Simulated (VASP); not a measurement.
All values below come from PBE GGA, VASP's PBE PAW potentials (set 64) (plane waves; VASP).

The input files of a VASP run:

INCAR:
```
# general
SYSTEM  = Pt
PREC    = Accurate
ENCUT   = 300
LREAL   = .FALSE.
LASPH   = .TRUE.

# electronic loop
EDIFF   = 1E-6
NELM    = 100
ALGO    = Normal
LMAXMIX = 6

# smearing
ISMEAR  = -1
SIGMA   = 0.05

# functional
GGA     = PE

# ions
ISIF    = 2

# output
LWAVE   = .FALSE.
LCHARG  = .FALSE.
```

File POSCAR:
```
Pt
1
    0.0000000000     2.0031200000     2.0031200000
    2.0031200000     0.0000000000     2.0031200000
    2.0031200000     2.0031200000     0.0000000000
Pt
1
Direct
  0.0000000000   0.0000000000   0.0000000000
```

### KPOINTS
```
Automatic
0
G
  19 19 19
```

POTCAR, in this order: Pt (PBE.64 set). Program: vasp_std.

What VASP printed:

### OSZICAR
```
       N       E                     dE             d eps       ncg     rms          rms(c)
DAV:   1     0.134499227344E+02    0.13450E+02   -0.39445E+03  5186   0.622E+02
DAV:   2    -0.636005698007E+01   -0.19810E+02   -0.19048E+02  4162   0.124E+02
DAV:   3    -0.648061350077E+01   -0.12056E+00   -0.12025E+00  4767   0.967E+00
DAV:   4    -0.648100023257E+01   -0.38673E-03   -0.38672E-03  4452   0.567E-01
DAV:   5    -0.648100327117E+01   -0.30386E-05   -0.30377E-05  4528   0.459E-02    0.106E+01
DAV:   6    -0.613699305996E+01    0.34401E+00   -0.98741E-01  4043   0.882E+00    0.567E+00
DAV:   7    -0.610474069404E+01    0.32252E-01   -0.13211E-01  4273   0.313E+00    0.243E+00
DAV:   8    -0.610172774680E+01    0.30129E-02   -0.39309E-03  4291   0.585E-01    0.458E-01
DAV:   9    -0.610159762838E+01    0.13012E-03   -0.92769E-05  4185   0.974E-02    0.187E-02
DAV:  10    -0.610160241316E+01   -0.47848E-05   -0.21792E-06  4456   0.122E-02    0.494E-03
DAV:  11    -0.610160241989E+01   -0.67312E-08   -0.22997E-08  2128   0.153E-03
   1 F= -.61016024E+01 E0= -.60926473E+01  d E =-.179103E-01
```

### OUTCAR
```
------------------------ aborting loop because EDIFF is reached ----------------------------------------
  FORCE on cell =-STRESS in cart. coord.  units (eV):
  Direction    XX          YY          ZZ          XY          YZ          ZX
  --------------------------------------------------------------------------------------
  Total       -0.7358826     -0.7358826     -0.7358826     -0.0000000      0.0000000      0.0000000
  in kB      -73.3446112    -73.3446112    -73.3446112     -0.0000000      0.0000000      0.0000000
  external PRESSURE =     -73.3446112 kB  Pullay stress =       0.0000000 kB
  volume of cell :       16.07
      direct lattice vectors                 reciprocal lattice vectors
     0.000000000  2.003120000  2.003120000    -0.249610607  0.249610607  0.249610607
     2.003120000  0.000000000  2.003120000     0.249610607 -0.249610607  0.249610607
     2.003120000  2.003120000  0.000000000     0.249610607  0.249610607 -0.249610607
 POSITION                                       TOTAL-FORCE (eV/Angst)
 -----------------------------------------------------------------------------------
      0.00000      0.00000      0.00000         0.000000      0.000000      0.000000
 -----------------------------------------------------------------------------------
    total drift:                                0.000000     -0.000000     -0.000000
  FREE ENERGIE OF THE ION-ELECTRON SYSTEM (eV)
  ---------------------------------------------------
  free  energy   TOTEN  =        -6.1016024199 eV

  energy  without entropy=       -6.0836920890  energy(sigma->0) =       -6.09264725
```
(Selected blocks of OUTCAR.)

At this cut-off the stress carries a Pulay error, which pulls relaxed volumes low.

The structure is fcc Pt from a computed database's entry, with the cell scaled. It was not relaxed at this level and is stretched past its PBE equilibrium, which accounts for most of the negative pressure.
